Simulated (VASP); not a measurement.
# GeRh (Cmcm) in VASP: single point with r2SCAN

Aim: the single point of GeRh with r2SCAN.

Everything below comes from runs of VASP 6.6.1. Logs are shortened: lines on timing, memory, paths and dates and some standing lists are left out, and cuts for length are marked.

## 1. Starting point

Symmetry: Cmcm, No. 63, orthorhombic system. The conventional cell has a = 2.882 Å, b = 10.159 Å, c = 4.026 Å, α = 90.00°, β = 90.00°, γ = 90.00°. Ge (site symmetry m2m) is surrounded by 7 Rh at 2.53 to 2.90 Å and 2 Ge at 2.88 Å. Rh (site symmetry m2m) is surrounded by 7 Ge at 2.53 to 2.90 Å and 4 Rh at 2.85 to 2.88 Å.

The cell was built by a generator and needn't be a form met in nature.

## 2. Single point, r2SCAN

Contents of POSCAR:

```
GeRh
1.0
    2.8824376233     -0.0000000015      0.0000000000
    1.4412188091     -5.0795684826      0.0000000000
    0.0000000000      0.0000000000     -4.0257686980
Ge Rh
2 2
Direct
    0.3513476543      0.2973046914      0.7500000000
    0.6486523457      0.7026953086      0.2500000000
    0.0993375587      0.8013248825      0.7500000000
    0.9006624413      0.1986751175      0.2500000000
```

Contents of INCAR.step1:

```
ALGO = Normal
EDIFF = 1E-4
ENCUT = 520
GGA = PE
ISMEAR = -1
LASPH = T
LCHARG = F
LREAL = F
LWAVE = T
NBANDS = 37
NELM = 100
PREC = Accurate
SIGMA = 0.1
```

Contents of INCAR.step2:

```
ALGO = Normal
EDIFF = 1E-6
ENCUT = 520
ISIF = 2
ISMEAR = -1
ISTART = 1
LASPH = T
LCHARG = F
LMIXTAU = T
LREAL = F
LWAVE = F
METAGGA = R2SCAN
NBANDS = 37
NELM = 100
PREC = Accurate
SIGMA = 0.1
```

Contents of KPOINTS:

```
k-points
0
Gamma
  6 6 6
```

Potentials or basis: VASP PAW PBE potentials, release 64 (Ge_d, Rh_pv).

Command:

```sh
$ cat potpaw_PBE.64/Ge_d/POTCAR potpaw_PBE.64/Rh_pv/POTCAR > POTCAR
$ cp INCAR.step1 INCAR
$ mpirun -np 1 vasp_std > vasp.out
$ cp INCAR.step2 INCAR
$ mpirun -np 1 vasp_std > vasp.out
```

OUTCAR:

```text
EDIFF = 1E-6
   ENCUT = 520
   ISIF = 2
   ISMEAR = -1
   ISTART = 1
   LASPH = T
   LREAL = F
   METAGGA = R2SCAN
   NELM = 100
   PREC = Accurate

 ion  position               nearest neighbor table
   1  0.351  0.297  0.750-   4 2.53   4 2.53   4 2.53   4 2.53   3 2.56   3 2.90   3 2.90
   2  0.649  0.703  0.250-   3 2.53   3 2.53   3 2.53   3 2.53   4 2.56   4 2.90   4 2.90
   3  0.099  0.801  0.750-   2 2.53   2 2.53   2 2.53   2 2.53   1 2.56   4 2.85   4 2.85   1 2.90
                             1 2.90
   4  0.901  0.199  0.250-   1 2.53   1 2.53   1 2.53   1 2.53   2 2.56   3 2.85   3 2.85   2 2.90
                             2 2.90

  LATTYP: Found a base centered orthorhombic cell.
 ALAT       =     2.8824376233
 B/A-ratio  =     3.5244949905
 C/A-ratio  =     1.3966542296

  Lattice vectors:

 A1 = (   1.4412188142,   5.0795684811,   0.0000000000)
 A2 = (   1.4412188091,  -5.0795684826,   0.0000000000)
 A3 = (   0.0000000000,   0.0000000000,  -4.0257686980)

Analysis of symmetry for initial positions (statically):
=====================================================================
 Subroutine PRICEL returns:
 Original cell was already a primitive cell.

 Routine SETGRP: Setting up the symmetry group for a
 base centered orthorhombic supercell.

 Subroutine GETGRP returns: Found  8 space group operations
 (whereof  4 operations were pure point group operations)
 out of a pool of  8 trial point group operations.

The static configuration has the point symmetry C_2h.
 The point group associated with its full space group is D_2h.

Analysis of symmetry for dynamics (positions and initial velocities):
=====================================================================
 Subroutine PRICEL returns:
 Original cell was already a primitive cell.

 Routine SETGRP: Setting up the symmetry group for a
 base centered orthorhombic supercell.

 Subroutine GETGRP returns: Found  8 space group operations
 (whereof  4 operations were pure point group operations)
 out of a pool of  8 trial point group operations.

The dynamic configuration has the point symmetry C_2h.
 The point group associated with its full space group is D_2h.

 Subroutine INISYM returns: Found  8 space group operations
 (whereof  4 operations are pure point group operations),
 and found     1 'primitive' translations

----------------------------------------------------------------------------------------

                                     Primitive cell

  volume of cell :      58.9435

  direct lattice vectors                    reciprocal lattice vectors
     2.882437623 -0.000000001  0.000000000     0.346928583  0.098433558  0.000000000
     1.441218809 -5.079568483  0.000000000    -0.000000000 -0.196867116  0.000000000
     0.000000000  0.000000000 -4.025768698     0.000000000  0.000000000 -0.248399765

  length of vectors
     2.882437623  5.280068903  4.025768698     0.360622527  0.196867116  0.248399765

  position of ions in fractional coordinates (direct lattice)
     0.351347654  0.297304691  0.750000000
     0.648652346  0.702695309  0.250000000
     0.099337559  0.801324882  0.750000000
     0.900662441  0.198675118  0.250000000

  ion indices of the primitive-cell ions
   primitive index   ion index
                 1           1
                 2           2
                 3           3
                 4           4

----------------------------------------------------------------------------------------

 KPOINTS: k-points

Automatic generation of k-mesh.
 Grid dimensions read from file:
 generate k-points for:    6    6    6

 Generating k-lattice:

  Cartesian coordinates                     Fractional coordinates (reciprocal lattice)
     0.057821430  0.016405593  0.000000000     0.166666667  0.000000000  0.000000000
    -0.000000000 -0.032811186  0.000000000     0.000000000  0.166666667  0.000000000
     0.000000000  0.000000000 -0.041399961     0.000000000  0.000000000  0.166666667

  Length of vectors
     0.060103755  0.032811186  0.041399961

  Shift w.r.t. Gamma in fractional coordinates (k-lattice)
     0.000000000  0.000000000  0.000000000

 Subroutine IBZKPT returns following result:
 ===========================================

 Found     52 irreducible k-points:

 Following reciprocal coordinates:
            Coordinates               Weight
  0.000000  0.000000  0.000000      1.000000
  0.166667 -0.000000  0.000000      4.000000
  0.333333  0.000000  0.000000      4.000000
  0.500000  0.000000  0.000000      2.000000
  0.000000  0.166667  0.000000      2.000000
  0.333333  0.166667  0.000000      2.000000
[... 16 lines left out ...]
  0.000000  0.333333  0.166667      4.000000
 -0.333333  0.333333  0.166667      4.000000
 [... further k-points ...]
   k-points           NKPTS =     52   k-points in BZ     NKDIM =     52   number of bands    NBANDS=     37
   number of dos      NEDOS =    301   number of ions     NIONS =      4
   total plane-waves  NPLWV =  28800
   dimension x,y,z NGX =    24 NGY =   40 NGZ =   30
   dimension x,y,z NGXF=    48 NGYF=   80 NGZF=   60
   ions per type =               2   2
   NGX,Y,Z   is equivalent  to a cutoff of  13.84, 12.59, 12.39 a.u.
   NGXF,Y,Z  is equivalent  to a cutoff of  27.68, 25.19, 24.78 a.u.
 SYSTEM =  unknown system
   PREC   = accura    normal or accurate (medium, high low for compatibility)
   ISTART =      1    job   : 0-new  1-cont  2-samecut
   ICHARG =      0    charge: 1-file 2-atom 10-const
   ISPIN  =      1    spin polarized calculation?
   LNONCOLLINEAR =      F non collinear calculations
   LSORBIT =      F    spin-orbit coupling
   LASPH  =      T    aspherical Exc in radial PAW
   ENCUT  =  520.0 eV  38.22 Ry    6.18 a.u.   5.36  9.82  7.49*2*pi/ulx,y,z
   NELM   =    100;   NELMIN=  2; NELMDL=  0     # of ELM steps
   EDIFF  = 0.1E-05   stopping-criterion for ELM
   LREAL  =      F    real-space projection
   EDIFFG = 0.1E-04   stopping-criterion for IOM
   NSW    =      0    number of steps for IOM
   IBRION =     -1    ionic relax: 0-MD 1-quasi-New 2-CG
   NFREE  =      0    steps in history (QN), initial steepest desc. (CG)
   ISIF   =      2    stress and relaxation
   ISYM   =      2    0-nonsym 1-usesym 2-fastsym
   POTIM  = 0.5000    time-step for ionic-motion
   TEBEG  =    0.0;   TEEND  =   0.0 temperature during run
   PSTRESS=    0.0 pullay stress
   NELECT =      58.0000    total number of electrons
   NUPDOWN=      -1.0000    fix difference up-down
   EMIN   =  10.00;   EMAX   =-10.00  energy-range for DOS
   EFERMI =   0.00;   METHOD = LEGACY
   ISMEAR =    -1;   SIGMA  =   0.10  broadening in eV -4-tet -1-fermi 0-gaus
   EFERMI_NEDOS =   21; number of points for ismear=-14 and -15
   IALGO  =     38    algorithm
   IMIX   =      4    mixing-type and parameters
     AMIX     =   0.40;   BMIX     =  1.00
     AMIX_MAG =   1.60;   BMIX_MAG =  1.00
  volume/ion in A,a.u.               =      14.74        99.44
  Fermi-wavevector in a.u.,A,eV,Ry     =   1.628317  3.077073 36.074711  2.651416
  Thomas-Fermi vector in A             =   2.720968
   LORBIT       =      0    0 simple, 1 ext, 2 COOP (PROOUT), +10 PAW based schemes
   METAGGA = R2SCAN    functional components
   LHFCALC =     F    Hartree Fock is set to
   AEXX    =    0.0000 exact exchange contribution
   IVDW    =     0    specifies the selected vdW correction
   LEPSILON=     F    determine dielectric tensor
   LRPA    =     F    only Hartree local field effects (RPA)
 non-spin polarized calculation
  energy-cutoff  :      520.00
  volume of cell :       58.94
 maximum number of plane-waves:      1600
 NGX is ok and might be reduce to    24
   NGX = 11   NGY = 19   NGZ = 15

 number of electron      57.9999991 magnetization

 Free energy of the ion-electron system (eV)
  ---------------------------------------------------
  ext. energy  EPLUGINS =         0.00000000
  ---------------------------------------------------
  free energy    TOTEN  =       -77.36611204 eV

  energy without entropy =      -77.32392861  energy(sigma->0) =      -77.34502032

 E-fermi :   9.9646     XC(G=0): -14.2343

 val. band max:        9.8880457107   @ k =  -0.1667   0.3333   0.3333
 cond. band min:       9.9985413276   @ k =  -0.3333   0.3333   0.3333
 fundamental gap:      0.1104956169
 Fermi energy:         9.9646066184

 k-point     1 :       0.0000    0.0000    0.0000
  band No.  band energies     occupation
      1     -37.9665      2.00000
      2     -37.8579      2.00000
      3     -37.7971      2.00000
      4     -37.7626      2.00000
      5     -37.7430      2.00000
      6     -37.6835      2.00000
[... 29 lines left out ...]
     36      17.9592      0.00000
     37      20.3151      0.00000

 k-point     2 :       0.1667   -0.0000    0.0000
  band No.  band energies     occupation
      1     -37.9603      2.00000
      2     -37.8530      2.00000
      3     -37.8180      2.00000
      4     -37.7964      2.00000
      5     -37.7907      2.00000
      6     -37.6795      2.00000
[... 29 lines left out ...]
     36      18.4846      0.00000
     37      20.5701      0.00000

 k-point     3 :       0.3333    0.0000    0.0000
  band No.  band energies     occupation
      1     -37.9478      2.00000
      2     -37.9275      2.00000
      3     -37.9021      2.00000
      4     -37.8432      2.00000
      5     -37.7779      2.00000
      6     -37.6716      2.00000
[... 29 lines left out ...]
     36      18.3001      0.00000
     37      19.5968      0.00000
[... 761 lines left out ...]
 k-point    23 :       0.0000    0.3333    0.1667
  band No.  band energies     occupation
      1     -37.9637      2.00000
      2     -37.8803      2.00000
      3     -37.7734      2.00000
      4     -37.7619      2.00000
      5     -37.7438      2.00000
      6     -37.6917      2.00000
[... 29 lines left out ...]
     36      18.8473      0.00000
     37      20.3935      0.00000

 k-point    24 :      -0.3333    0.3333    0.1667
  band No.  band energies     occupation
      1     -37.9452      2.00000
      2     -37.9258      2.00000
      3     -37.9033      2.00000
      4     -37.8635      2.00000
      5     -37.7570      2.00000
      6     -37.6770      2.00000
[... 29 lines left out ...]
     36      18.4856      0.00000
     37      19.8068      0.00000

 [... further k-points ...]

------------------------ aborting loop because EDIFF is reached ----------------------------------------

  FORCE on cell =-STRESS in cart. coord.  units (eV):
  Direction    XX          YY          ZZ          XY          YZ          ZX
  --------------------------------------------------------------------------------------
  -------------------------------------------------------------------------------------
  Total        0.1121060      0.1206149      0.1586743      0.0000000     -0.0000000      0.0000000
  in kB        3.0472192      3.2785053      4.3130222      0.0000000     -0.0000000      0.0000000
  external PRESSURE =       3.5462489 kB  Pullay stress =       0.0000000 kB

 VOLUME and BASIS-vectors are now :
 -----------------------------------------------------------------------------
  energy-cutoff  :      520.00
  volume of cell :       58.94
      direct lattice vectors                 reciprocal lattice vectors
     2.882437623 -0.000000001  0.000000000     0.346928583  0.098433558  0.000000000
     1.441218809 -5.079568483  0.000000000    -0.000000000 -0.196867116  0.000000000
     0.000000000  0.000000000 -4.025768698     0.000000000  0.000000000 -0.248399765

 POSITION                                       TOTAL-FORCE (eV/Angst)
 -----------------------------------------------------------------------------------
      1.44122     -1.51018     -3.01933        -0.000000     -0.000664     -0.000000
      2.88244     -3.56939     -1.00644         0.000000      0.000664      0.000000
      1.44122     -4.07038     -3.01933        -0.000000     -0.013585     -0.000000
      2.88244     -1.00918     -1.00644         0.000000      0.013585      0.000000
 -----------------------------------------------------------------------------------
    total drift:                                0.000000      0.000000     -0.000000

  FREE ENERGIE OF THE ION-ELECTRON SYSTEM (eV)
  ---------------------------------------------------
  free  energy   TOTEN  =       -77.3661120362 eV

  energy  without entropy=      -77.3239286084  energy(sigma->0) =      -77.34502032
```

Wall time 4.3 min (1 thread of Intel Xeon Platinum 8259CL at 2.50GHz (Skylake/Cascade Lake), shared host); peak memory 0.24 GiB.

What came out:

```yaml
Free_energy: -77.3661 eV
Pressure: 0.4 GPa
Largest_force: 0.014 eV/Å
Band_gap_on_the_k_mesh: none (metal or under the smearing width)
```

Forces in eV/Å, atoms in the order of the input:
```
Ge   0.000 -0.001  0.000
Ge   0.000  0.001  0.000
Rh   0.000 -0.014  0.000
Rh   0.000  0.014  0.000
```

Stress tensor (GPa, compression positive):
```
0.30 0.00 0.00
0.00 0.33 0.00
0.00 0.00 0.43
```

Caveat: the k mesh is coarse (spacing up to 0.38 Å⁻¹), so the values aren't converged; the PAW data sets were made with another functional, which shifts forces and pressure a little.
